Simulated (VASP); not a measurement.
Computed with LDA (Ceperley-Alder, Perdew-Zunger), VASP's LDA PAW potentials (set 64) (plane waves; VASP).

The input files of a VASP run:

### INCAR
```
SYSTEM = AlB2
PREC = Accurate
ENCUT = 620
EDIFF = 1E-6
NELM = 100
ALGO = Normal
LREAL = .FALSE.
LASPH = .TRUE.
ISMEAR = 1
SIGMA = 0.1
LWAVE = .FALSE.
LCHARG = .FALSE.
IBRION = 2
ISIF = 3
NSW = 40
EDIFFG = -0.02
PSTRESS = 200
```

**POSCAR**
```
AlB2
1
    1.4522202617    -2.5153187405    -0.0000000000
    1.4522202617     2.5153187405     0.0000000000
   -0.0000000000     0.0000000000     3.1082240743
Al B
1 2
Direct
  1.0000000000   0.0000000000   0.0000000000
  0.3333330000   0.6666670000   0.5000000000
  0.6666670000   0.3333330000   0.5000000000
```

KPOINTS:
```
Automatic mesh
0
gamma
 12 12 10
0 0 0
```

POTCAR, in this order: Al B (LDA.64 set). Program: vasp_std.

Output of the run:

File OUTCAR:
```
 ion  position               nearest neighbor table
   1  0.000  0.000  0.000-   2 2.29   3 2.29   2 2.29   3 2.29   3 2.29   3 2.29   2 2.29   2 2.29
                             3 2.29   3 2.29   2 2.29   2 2.29
   2  0.333  0.667  0.500-   3 1.68   3 1.68   3 1.68   1 2.29   1 2.29   1 2.29   1 2.29   1 2.29
                             1 2.29
   3  0.667  0.333  0.500-   2 1.68   2 1.68   2 1.68   1 2.29   1 2.29   1 2.29   1 2.29   1 2.29
                             1 2.29
  LATTYP: Found a hexagonal cell.
 ALAT       =     2.9044400587
 C/A-ratio  =     1.0701629269
 Subroutine PRICEL returns:
 Original cell was already a primitive cell.
 Subroutine GETGRP returns: Found 24 space group operations
The static configuration has the point symmetry D_6h.
The dynamic configuration has the point symmetry D_6h.
 Subroutine INISYM returns: Found 24 space group operations
 Subroutine IBZKPT returns following result:
 Found    114 irreducible k-points:

 Following reciprocal coordinates:
            Coordinates               Weight
  0.000000  0.000000  0.000000      1.000000
  0.083333  0.000000  0.000000      6.000000
  0.166667 -0.000000  0.000000      6.000000
  0.250000  0.000000  0.000000      6.000000
...
```

### OSZICAR
```
       N       E                     dE             d eps       ncg     rms          rms(c)
DAV:   1     0.101887624685E+02    0.10189E+02   -0.44961E+03  1872   0.104E+03
DAV:   2    -0.208461735832E+02   -0.31035E+02   -0.29775E+02  2656   0.145E+02
DAV:   3    -0.211791024056E+02   -0.33293E+00   -0.33090E+00  2296   0.183E+01
DAV:   4    -0.211800339147E+02   -0.93151E-03   -0.93156E-03  2888   0.815E-01
DAV:   5    -0.211800342722E+02   -0.35757E-06   -0.35801E-06  2464   0.111E-02    0.603E+00
DAV:   6    -0.194891414006E+02    0.16909E+01   -0.35177E+00  2032   0.117E+01    0.262E+00
DAV:   7    -0.192356745576E+02    0.25347E+00   -0.12361E+00  2440   0.688E+00    0.810E-01
DAV:   8    -0.192312162098E+02    0.44583E-02   -0.28944E-02  2056   0.165E+00    0.241E-01
DAV:   9    -0.192301694448E+02    0.10468E-02   -0.66597E-03  2280   0.503E-01    0.577E-02
DAV:  10    -0.192301353849E+02    0.34060E-04   -0.20047E-04  2168   0.119E-01    0.302E-02
DAV:  11    -0.192301351761E+02    0.20878E-06   -0.48009E-06  2688   0.206E-02
   1 F= -.16395565E+02 E0= -.16395626E+02  d E =-.163956E+02
```

File OUTCAR:
```
------------------------ aborting loop because EDIFF is reached ----------------------------------------
  FORCE on cell =-STRESS in cart. coord.  units (eV):
  Direction    XX          YY          ZZ          XY          YZ          ZX
  --------------------------------------------------------------------------------------
  Total        2.8368916      2.8368904      2.8422409      0.0000000      0.0000000      0.0000000
  in kB      200.1637779    200.1636925    200.5412112      0.0000000      0.0000000      0.0000000
  external PRESSURE =       0.2895605 kB  Pullay stress =     200.0000000 kB
  volume of cell :       22.71
      direct lattice vectors                 reciprocal lattice vectors
     1.452220262 -2.515318741  0.000000000     0.344300388 -0.198781964  0.000000000
     1.452220262  2.515318741  0.000000000     0.344300388  0.198781964  0.000000000
     0.000000000  0.000000000  3.108224074     0.000000000  0.000000000  0.321727127
 POSITION                                       TOTAL-FORCE (eV/Angst)
 -----------------------------------------------------------------------------------
      0.00000      0.00000      0.00000         0.000000      0.000000      0.000000
      1.45222      0.83844      1.55411        -0.000000      0.000000      0.000000
      1.45222     -0.83844      1.55411         0.000000     -0.000000      0.000000
 -----------------------------------------------------------------------------------
    total drift:                                0.000000     -0.000000      0.000000
  FREE ENERGIE OF THE ION-ELECTRON SYSTEM (eV)
  ---------------------------------------------------
  free  energy   TOTEN  =       -19.2301351761 eV

  energy  without entropy=      -19.2303192267  energy(sigma->0) =      -19.23019653
  enthalpy is  TOTEN    =       -16.3955647792 eV   P V=        2.8345703969

 reached required accuracy - stopping structural energy minimisation
```
(Selected blocks of OUTCAR.)

The compound is AlB2 in the AlB2 type structure. It was relaxed first under an external pressure of 20 GPa. The electron count is odd and the run is not spin-polarised, which forces a metal.
